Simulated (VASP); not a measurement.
Level of theory: PBE GGA, VASP's PBE PAW potentials (set 64) (plane waves; VASP 6.6.1).

A VASP calculation is set up with these files.

**POSCAR**
```
SnS2
1
    1.8250000000    -3.1609930000     0.0000000000
    1.8250000000     3.1609930000     0.0000000000
    0.0000000000     0.0000000000     5.9000000000
Sn S
1 2
Direct
  0.0000000000   0.0000000000   0.0000000000
  0.3333330000   0.6666670000   0.2500000000
  0.6666670000   0.3333330000   0.7500000000
```

File KPOINTS:
```
Automatic
0
gamma
 8 8 4
0 0 0
```

**INCAR**
```
ISIF  =  2
ISMEAR  =  0
GGA  =  PE
ENCUT  =  800   # plane-wave cut-off (eV)
NELM  =  100   # most electronic steps
LASPH  =  .True.   # aspherical one-centre terms
SIGMA  =  0.05   # width (eV)
LWAVE  =  .False.
PREC  =  Accurate
LCHARG  =  .False.
SYSTEM  =  SnS2
LREAL  =  .False.   # projection in real space or not
EDIFF  =  1E-6
LMAXMIX  =  4   # l cut-off of mixed one-centre charges
ALGO  =  Normal
```

POTCAR, in this order: Sn_d S (PBE.64 set). Program: vasp_std.

Output

File OSZICAR:
```
       N       E                     dE             d eps       ncg     rms          rms(c)
DAV:   1     0.234555054767E+03    0.23456E+03   -0.16107E+04  1200   0.241E+03
DAV:   2     0.158774019749E+02   -0.21868E+03   -0.21458E+03  1231   0.502E+02
DAV:   3    -0.126604388639E+02   -0.28538E+02   -0.27271E+02  1529   0.144E+02
DAV:   4    -0.136370965603E+02   -0.97666E+00   -0.97512E+00  1444   0.275E+01
DAV:   5    -0.136613450188E+02   -0.24248E-01   -0.24242E-01  1875   0.451E+00    0.876E+00
DAV:   6    -0.131819041993E+02    0.47944E+00   -0.11941E+00  1775   0.125E+01    0.634E+00
DAV:   7    -0.131569129800E+02    0.24991E-01   -0.30831E-01  1594   0.391E+00    0.201E+00
DAV:   8    -0.131562686681E+02    0.64431E-03   -0.28643E-02  1581   0.184E+00    0.666E-01
DAV:   9    -0.131566968468E+02   -0.42818E-03   -0.25709E-03  1550   0.425E-01    0.149E-01
DAV:  10    -0.131566891214E+02    0.77254E-05   -0.32764E-04  1721   0.161E-01    0.792E-02
DAV:  11    -0.131567437045E+02   -0.54583E-04   -0.80686E-05  1416   0.606E-02    0.184E-02
DAV:  12    -0.131567448716E+02   -0.11671E-05   -0.33411E-06  1573   0.144E-02    0.156E-02
DAV:  13    -0.131567469358E+02   -0.20642E-05   -0.43562E-06  1364   0.169E-02    0.371E-03
DAV:  14    -0.131567469203E+02    0.15497E-07   -0.12671E-07   978   0.288E-03
   1 F= -.13156747E+02 E0= -.13156747E+02  d E =-.227044E-11
```

**OUTCAR**
```
------------------------ aborting loop because EDIFF is reached ----------------------------------------
  FORCE on cell =-STRESS in cart. coord.  units (eV):
  Direction    XX          YY          ZZ          XY          YZ          ZX
  --------------------------------------------------------------------------------------
  Total        1.4159833      1.4159836      1.2350558      0.0000000      0.0000000     -0.0000000
  in kB       33.3273140     33.3273198     29.0689103      0.0000000      0.0000000     -0.0000000
  external PRESSURE =      31.9078480 kB  Pullay stress =       0.0000000 kB
  volume of cell :       68.07
      direct lattice vectors                 reciprocal lattice vectors
     1.825000000 -3.160993000  0.000000000     0.273972603 -0.158178142  0.000000000
     1.825000000  3.160993000  0.000000000     0.273972603  0.158178142  0.000000000
     0.000000000  0.000000000  5.900000000     0.000000000  0.000000000  0.169491525
  FREE ENERGIE OF THE ION-ELECTRON SYSTEM (eV)
  ---------------------------------------------------
  free  energy   TOTEN  =       -13.1567469203 eV

  energy  without entropy=      -13.1567469203  energy(sigma->0) =      -13.15674692
```
(Selected blocks of OUTCAR.)

File OUTCAR:
```
 val. band max:        4.6460024143   @ k =   0.0000   0.0000   0.0000

 cond. band min:       6.1209553814   @ k =   0.5000   0.0000   0.2500


 Fermi energy:         4.8642498202

 k-point     1 :       0.0000    0.0000    0.0000
  band No.  band energies     occupation
      1     -16.2683      2.00000
      2     -16.2683      2.00000
      3     -16.2258      2.00000
      4     -16.1986      2.00000
      5     -16.1986      2.00000
      6      -9.1090      2.00000
      7      -7.0719      2.00000
      8      -0.9825      2.00000
      9       4.0403      2.00000
     10       4.0403      2.00000
     11       4.3132      2.00000
     12       4.3132      2.00000
     13       4.6460      2.00000
     14       6.6084      0.00000
     15       8.3381      0.00000
     16      10.1106      0.00000
     17      10.1106      0.00000

 k-point     2 :       0.1250    0.0000    0.0000
  band No.  band energies     occupation
      1     -16.2779      2.00000
      2     -16.2592      2.00000
      3     -16.2189      2.00000
      4     -16.2046      2.00000
      5     -16.1979      2.00000
      6      -8.9348      2.00000
      7      -6.9523      2.00000
      8      -0.9380      2.00000
      9       2.7573      2.00000
     10       3.5194      2.00000
     11       3.6865      2.00000
     12       4.5192      2.00000
     13       4.6410      2.00000
     14       7.3781      0.00000
     15       9.0272      0.00000
     16       9.8771      0.00000
     17      10.4154      0.00000

 k-point     3 :       0.2500    0.0000    0.0000
  band No.  band energies     occupation
      1     -16.3050      2.00000
      2     -16.2426      2.00000
      3     -16.2211      2.00000
      4     -16.1963      2.00000
      5     -16.1907      2.00000
      6      -8.4343      2.00000
      7      -6.6686      2.00000
      8      -1.0453      2.00000
      9       1.2401      2.00000
     10       2.5130      2.00000
     11       2.8320      2.00000
...
```

Unless said otherwise, spin-orbit coupling is left out, though it shifts the bands of the heavy elements here.

The compound is SnS2 in the 1T layered structure. The cell was not relaxed at this level. The run is one of a series of settings (ENCUT = 800 against the base run), some of them coarse on purpose.
